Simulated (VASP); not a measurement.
Computed with PBE GGA, VASP's PBE PAW potentials (set 64) (plane waves; VASP).

VASP ran on this input.

**POSCAR**
```
InAgTe2
1
   -3.2531400000     3.2531400000     6.4342250000
    3.2531400000    -3.2531400000     6.4342250000
    3.2531400000     3.2531400000    -6.4342250000
In Ag Te
2 2 4
Direct
  0.5065340000   0.4736780000  -0.0290950000
  0.2391080000   0.7591750000   0.5043940000
 -0.0016550000  -0.0120520000  -0.0013150000
  0.7522770000   0.2720220000   0.5223590000
  0.3752890000   0.3865660000   0.5053460000
  0.6121950000   0.1258060000  -0.0008330000
  0.8749450000   0.8617750000   0.4837930000
  0.1413070000   0.6330310000   1.0153530000
```

### KPOINTS
```
K-points
0
G
  3 3 4
```

**INCAR**
```
SYSTEM  =  InAgTe2
PREC  =  Accurate; ENCUT  =  300; LREAL  =  .FALSE.
LASPH  =  .TRUE.
EDIFF  =  1E-6; NELM  =  100; ALGO  =  Normal
LMAXMIX  =  4
ISMEAR  =  -1; SIGMA  =  0.05
GGA  =  PE
ISIF  =  2
LWAVE  =  .FALSE.; LCHARG  =  .FALSE.
```

POTCAR, in this order: In_d Ag Te (PBE.64 set). Program: vasp_std.

The resulting files:

File OSZICAR:
```
       N       E                     dE             d eps       ncg     rms          rms(c)
DAV:   1     0.459202636104E+03    0.45920E+03   -0.22850E+04  1666   0.107E+03
DAV:   2     0.206027121139E+02   -0.43860E+03   -0.42595E+03  1805   0.299E+02
DAV:   3    -0.239029938514E+02   -0.44506E+02   -0.43915E+02  2011   0.118E+02
DAV:   4    -0.256461656529E+02   -0.17432E+01   -0.17382E+01  2060   0.243E+01
DAV:   5    -0.257092994667E+02   -0.63134E-01   -0.63112E-01  2451   0.451E+00    0.112E+01
DAV:   6    -0.250845687822E+02    0.62473E+00   -0.18731E+00  1859   0.149E+01    0.759E+00
DAV:   7    -0.250811035967E+02    0.34652E-02   -0.99348E-01  2214   0.463E+00    0.333E+00
DAV:   8    -0.250808899211E+02    0.21368E-03   -0.36679E-02  1952   0.123E+00    0.151E+00
DAV:   9    -0.250806053280E+02    0.28459E-03   -0.14339E-02  2224   0.724E-01    0.447E-01
DAV:  10    -0.250813642587E+02   -0.75893E-03   -0.26780E-03  1883   0.259E-01    0.738E-02
DAV:  11    -0.250814129075E+02   -0.48649E-04   -0.36628E-04  2022   0.151E-01    0.658E-02
DAV:  12    -0.250814523966E+02   -0.39489E-04   -0.99047E-05  1864   0.463E-02    0.228E-02
DAV:  13    -0.250814782627E+02   -0.25866E-04   -0.30640E-05  1592   0.235E-02    0.522E-03
DAV:  14    -0.250814796876E+02   -0.14249E-05   -0.16152E-06  1430   0.973E-03    0.217E-03
DAV:  15    -0.250814806405E+02   -0.95286E-06   -0.21105E-06  1352   0.727E-03
   1 F= -.25081481E+02 E0= -.25080868E+02  d E =-.122461E-02
```

File OUTCAR:
```
------------------------ aborting loop because EDIFF is reached ----------------------------------------
  FORCE on cell =-STRESS in cart. coord.  units (eV):
  Direction    XX          YY          ZZ          XY          YZ          ZX
  --------------------------------------------------------------------------------------
  Total        2.9329183      3.5325981      2.9566086     -0.5938573     -0.4322356     -0.2416871
  in kB       17.2523718     20.7798820     17.3917258     -3.4932600     -2.5425490     -1.4216812
  external PRESSURE =      18.4746599 kB  Pullay stress =       0.0000000 kB
  volume of cell :      272.37
      direct lattice vectors                 reciprocal lattice vectors
    -3.253140000  3.253140000  6.434225000     0.000000000  0.153697658  0.077709437
     3.253140000 -3.253140000  6.434225000     0.153697658  0.000000000  0.077709437
     3.253140000  3.253140000 -6.434225000     0.153697658  0.153697658  0.000000000
  FREE ENERGIE OF THE ION-ELECTRON SYSTEM (eV)
  ---------------------------------------------------
  free  energy   TOTEN  =       -25.0814806405 eV

  energy  without entropy=      -25.0802560314  energy(sigma->0) =      -25.08086834
```
(Selected blocks of OUTCAR.)

At this cut-off the stress carries a Pulay error, which pulls relaxed volumes low.

The structure comes from a computed database's InAgTe2 entry; how it stands against other phases isn't given here. The cell was not relaxed at this level.
